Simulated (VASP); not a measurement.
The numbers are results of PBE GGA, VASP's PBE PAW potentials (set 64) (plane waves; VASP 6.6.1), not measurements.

VASP input:

File KPOINTS:
```
Automatic mesh
0
Gamma
10 10 10
0 0 0
```

INCAR:
```
! general
SYSTEM =InAs
PREC   =Accurate
ENCUT  =520
LREAL  =.False.
LASPH  =.True.

! electronic loop
EDIFF  =1E-7
NELM   =100
ALGO   =Normal
LMAXMIX=4

! smearing
ISMEAR =1
SIGMA  =0.1

! functional
GGA    =PE

! ions
ISIF   =2

! output
LWAVE  =.False.
LCHARG =.False.
```

POSCAR:
```
InAs
1
    0.0000000000     3.0632667249     3.0632667249
    3.0632667249     0.0000000000     3.0632667249
    3.0632667249     3.0632667249     0.0000000000
In As
1 1
Direct
  0.0000000000   0.0000000000   0.0000000000
  0.2500000000   0.2500000000   0.2500000000
```

POTCAR, in this order: In_d As (PBE.64 set). Program: vasp_std.

Output

OSZICAR:
```
       N       E                     dE             d eps       ncg     rms          rms(c)
DAV:   1     0.112598800719E+03    0.11260E+03   -0.83827E+03  1227   0.144E+03
DAV:   2     0.908223867709E-01   -0.11251E+03   -0.10894E+03  1272   0.325E+02
DAV:   3    -0.776178839447E+01   -0.78526E+01   -0.78081E+01  1607   0.907E+01
DAV:   4    -0.796455038916E+01   -0.20276E+00   -0.20263E+00  1429   0.163E+01
DAV:   5    -0.797368463096E+01   -0.91342E-02   -0.91340E-02  1789   0.299E+00    0.426E+00
DAV:   6    -0.772949086489E+01    0.24419E+00   -0.44630E-01  1824   0.122E+01    0.239E+00
DAV:   7    -0.770836444076E+01    0.21126E-01   -0.13521E-01  1683   0.347E+00    0.702E-01
DAV:   8    -0.770940112003E+01   -0.10367E-02   -0.12936E-02  1483   0.165E+00    0.191E-01
DAV:   9    -0.771006979197E+01   -0.66867E-03   -0.12843E-03  1492   0.449E-01    0.115E-01
DAV:  10    -0.771018714001E+01   -0.11735E-03   -0.17711E-04  1667   0.176E-01    0.770E-02
DAV:  11    -0.771022930388E+01   -0.42164E-04   -0.15844E-04  1282   0.140E-01    0.659E-02
DAV:  12    -0.771023181009E+01   -0.25062E-05   -0.12827E-05  1317   0.292E-02    0.160E-02
DAV:  13    -0.771023210146E+01   -0.29136E-06   -0.22110E-06  1502   0.970E-03    0.876E-03
DAV:  14    -0.771023226524E+01   -0.16378E-06   -0.17895E-07  1247   0.445E-03    0.332E-03
DAV:  15    -0.771023247280E+01   -0.20757E-06   -0.38174E-08   761   0.240E-03    0.634E-04
DAV:  16    -0.771023252615E+01   -0.53352E-07   -0.95129E-09   681   0.980E-04
   1 F= -.77102325E+01 E0= -.77103162E+01  d E =0.250986E-03
```

**OUTCAR**
```
------------------------ aborting loop because EDIFF is reached ----------------------------------------
  FORCE on cell =-STRESS in cart. coord.  units (eV):
  Direction    XX          YY          ZZ          XY          YZ          ZX
  --------------------------------------------------------------------------------------
  Total        0.5654436      0.5654436      0.5654436      0.0000000      0.0000000     -0.0000000
  in kB       15.7585197     15.7585197     15.7585197      0.0000000      0.0000000     -0.0000000
  external PRESSURE =      15.7585197 kB  Pullay stress =       0.0000000 kB
  volume of cell :       57.49
      direct lattice vectors                 reciprocal lattice vectors
     0.000000000  3.063266725  3.063266725    -0.163224441  0.163224441  0.163224441
     3.063266725  0.000000000  3.063266725     0.163224441 -0.163224441  0.163224441
     3.063266725  3.063266725  0.000000000     0.163224441  0.163224441 -0.163224441
  FREE ENERGIE OF THE ION-ELECTRON SYSTEM (eV)
  ---------------------------------------------------
  free  energy   TOTEN  =        -7.7102325262 eV

  energy  without entropy=       -7.7104835124  energy(sigma->0) =       -7.71031619
```
(Selected blocks of OUTCAR.)

**OUTCAR**
```
 val. band max:        3.9991411207   @ k =   0.1000   0.0000   0.0000

 cond. band min:       4.1190397723   @ k =   0.0000   0.0000   0.0000


 Fermi energy:         4.1035265708

 k-point     1 :       0.0000    0.0000    0.0000
  band No.  band energies     occupation
      1     -10.1971      2.00000
      2     -10.1971      2.00000
      3     -10.1971      2.00000
      4     -10.0868      2.00000
      5     -10.0868      2.00000
      6      -7.4960      2.00000
      7       3.7239      2.00000
      8       4.1190      0.74090
      9       4.1190      0.74090
     10       4.1190      0.74090
     11       8.0084      0.00000
     12       8.0084      0.00000
     13       8.0084      0.00000

 k-point     2 :       0.1000    0.0000    0.0000
  band No.  band energies     occupation
      1     -10.2081      2.00000
      2     -10.1938      2.00000
      3     -10.1938      2.00000
      4     -10.0869      2.00000
      5     -10.0869      2.00000
      6      -7.3992      2.00000
      7       2.5586      2.00000
      8       3.9991      2.05820
      9       3.9991      2.05820
     10       4.9485     -0.00000
     11       8.0565      0.00000
     12       8.1878      0.00000
     13       8.1878      0.00000

 k-point     3 :       0.2000    0.0000    0.0000
  band No.  band energies     occupation
      1     -10.2357      2.00000
      2     -10.1856      2.00000
      3     -10.1856      2.00000
      4     -10.0865      2.00000
      5     -10.0865      2.00000
      6      -7.1247      2.00000
      7       1.1569      2.00000
      8       3.7280      2.00000
      9       3.7280      2.00000
     10       5.2911     -0.00000
     11       8.5522      0.00000
     12       8.5522      0.00000
     13       8.6366      0.00000

 k-point     4 :       0.3000    0.0000    0.0000
  band No.  band energies     occupation
      1     -10.2680      2.00000
      2     -10.1770      2.00000
      3     -10.1770      2.00000
...
```

Unless said otherwise, spin-orbit coupling is left out, though it shifts the bands of the heavy elements here.

The compound is InAs in the zinc blende structure. This cell is one point of a volume scan, at 0.97 of the reference volume. PBE gives no gap here: at Γ the single s-like level (band 7) lies below the threefold p-like level (bands 8 to 10), which is only partly filled. The band edges printed in OUTCAR are thus not those of a true gap. Real InAs is a semiconductor with a small direct gap.
